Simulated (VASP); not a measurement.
Calculation: PBEsol GGA with spin-orbit coupling, VASP's PBE PAW potentials (set 64) (plane waves; VASP 6.6.1).

A VASP calculation is set up with these files.

KPOINTS_OPT:
```
k-points along high-symmetry lines
8
Line-mode
Reciprocal
  0.000000   0.000000   0.000000 ! GAMMA
  0.500000   0.000000   0.500000 ! X

  0.500000   0.000000   0.500000 ! X
  0.625000   0.250000   0.625000 ! U

  0.375000   0.375000   0.750000 ! K
  0.000000   0.000000   0.000000 ! GAMMA

  0.000000   0.000000   0.000000 ! GAMMA
  0.500000   0.500000   0.500000 ! L

  0.500000   0.500000   0.500000 ! L
  0.500000   0.250000   0.750000 ! W

  0.500000   0.250000   0.750000 ! W
  0.500000   0.000000   0.500000 ! X
```

File KPOINTS:
```
K-points
0
G
 7 7 7
```

**POSCAR**
```
TePb
1
    0.0000000000     3.2205977311     3.2205977311
    3.2205977311     0.0000000000     3.2205977311
    3.2205977311     3.2205977311    -0.0000000000
Pb Te
1 1
Direct
  0.0000000000   0.0000000000   0.0000000000
  0.5000000000   0.5000000000   0.5000000000
```

INCAR:
```
SYSTEM = TePb
PREC = Accurate
ENCUT = 400
EDIFF = 1E-6
NELM = 100
ALGO = Normal
LREAL = .FALSE.
LASPH = .TRUE.
ISMEAR = 0
SIGMA = 0.05
GGA = PS
LMAXMIX = 4
LWAVE = .FALSE.
LCHARG = .FALSE.
LSORBIT = .TRUE.
MAGMOM = 0 0 0 0 0 0
GGA_COMPAT = .FALSE.
```

POTCAR, in this order: Pb_d Te (PBE.64 set). Program: vasp_ncl.

The run wrote:

### OSZICAR
```
       N       E                     dE             d eps       ncg     rms          rms(c)
DAV:   1     0.177683935211E+03    0.17768E+03   -0.76366E+03  1120   0.116E+03
DAV:   2     0.820787055229E+01   -0.16948E+03   -0.16511E+03  1148   0.345E+02
DAV:   3    -0.819337163160E+01   -0.16401E+02   -0.16047E+02  1472   0.130E+02
DAV:   4    -0.885001961301E+01   -0.65665E+00   -0.65511E+00  1420   0.283E+01
DAV:   5    -0.888072418873E+01   -0.30705E-01   -0.30701E-01  1592   0.571E+00    0.415E+00
DAV:   6    -0.879683622405E+01    0.83888E-01   -0.17877E-01  1540   0.407E+00    0.266E+00
DAV:   7    -0.879417999435E+01    0.26562E-02   -0.50306E-02  1552   0.131E+00    0.152E+00
DAV:   8    -0.879476405139E+01   -0.58406E-03   -0.24551E-03  1512   0.446E-01    0.566E-01
DAV:   9    -0.879476764893E+01   -0.35975E-05   -0.11820E-03  1528   0.452E-01    0.956E-02
DAV:  10    -0.879480852026E+01   -0.40871E-04   -0.12964E-04  1392   0.110E-01    0.253E-02
DAV:  11    -0.879481642784E+01   -0.79076E-05   -0.17517E-05  1384   0.424E-02    0.785E-03
DAV:  12    -0.879481680798E+01   -0.38014E-06   -0.27375E-06  1212   0.239E-02
   1 F= -.87948168E+01 E0= -.87948168E+01  d E =-.242322E-07  mag=     0.0000     0.0000    -0.0000
       N       E                     dE             ncg
       N       E                     dE             ncg
       N       E                     dE             ncg
```

**OUTCAR**
```
------------------------ aborting loop because EDIFF is reached ----------------------------------------
  FORCE on cell =-STRESS in cart. coord.  units (eV):
  Direction    XX          YY          ZZ          XY          YZ          ZX
  --------------------------------------------------------------------------------------
  Total       -0.0599682     -0.0599682     -0.0599682      0.0000000      0.0000000     -0.0000000
  in kB       -1.4381108     -1.4381108     -1.4381108      0.0000000      0.0000000     -0.0000000
  external PRESSURE =      -1.4381108 kB  Pullay stress =       0.0000000 kB
  volume of cell :       66.81
      direct lattice vectors                 reciprocal lattice vectors
     0.000000000  3.220597731  3.220597731    -0.155250684  0.155250684  0.155250684
     3.220597731  0.000000000  3.220597731     0.155250684 -0.155250684  0.155250684
     3.220597731  3.220597731  0.000000000     0.155250684  0.155250684 -0.155250684
  FREE ENERGIE OF THE ION-ELECTRON SYSTEM (eV)
  ---------------------------------------------------
  free  energy   TOTEN  =        -8.7948168080 eV

  energy  without entropy=       -8.7948167837  energy(sigma->0) =       -8.79481680

 Ion:    1  E_soc:     -0.9068433

 Ion:    2  E_soc:     -0.2138337
```
(Selected blocks of OUTCAR.)

OUTCAR:
```
 val. band max:        5.4991186129   @ k =   0.4286   0.0000   0.0000

 cond. band min:       5.8293055938   @ k =   0.4286   0.0000   0.0000


 Fermi energy:         5.6642123853

 k-point     1 :       0.0000    0.0000    0.0000
  band No.  band energies     occupation
      1     -12.4858      1.00000
      2     -12.4858      1.00000
      3     -12.4858      1.00000
      4     -12.4858      1.00000
      5      -9.9387      1.00000
      6      -9.9387      1.00000
      7      -9.9387      1.00000
      8      -9.9387      1.00000
      9      -9.9296      1.00000
     10      -9.9296      1.00000
     11      -6.5426      1.00000
     12      -6.5426      1.00000
     13       0.0260      1.00000
     14       0.0260      1.00000
     15       3.4488      1.00000
     16       3.4488      1.00000
     17       4.5188      1.00000
     18       4.5188      1.00000
     19       4.5188      1.00000
     20       4.5188      1.00000
     21       8.2987      0.00000
     22       8.2987      0.00000
     23      10.2668      0.00000
     24      10.2668      0.00000
     25      10.2668      0.00000
     26      10.2668      0.00000
     27      11.2734      0.00000
     28      11.2760      0.00000

 k-point     2 :       0.1429    0.0000    0.0000
  band No.  band energies     occupation
      1     -12.4863      1.00000
      2     -12.4863      1.00000
      3     -12.4848      1.00000
      4     -12.4848      1.00000
      5      -9.9419      1.00000
      6      -9.9419      1.00000
      7      -9.9372      1.00000
      8      -9.9372      1.00000
      9      -9.9272      1.00000
     10      -9.9272      1.00000
     11      -6.3671      1.00000
     12      -6.3671      1.00000
     13      -0.5526      1.00000
     14      -0.5526      1.00000
     15       3.6169      1.00000
     16       3.6169      1.00000
     17       4.5586      1.00000
     18       4.5586      1.00000
     19       4.7377      1.00000
     20       4.7377      1.00000
...
```

The structure comes from a measured TePb entry (Fm-3m) of the Crystallography Open Database, whose conditions weren't checked. It was relaxed first. The band edges printed in OUTCAR are those of the 7×7×7 mesh, which misses the L point. With the path of KPOINTS_OPT included, the gap is direct at L and only 0.03 eV.
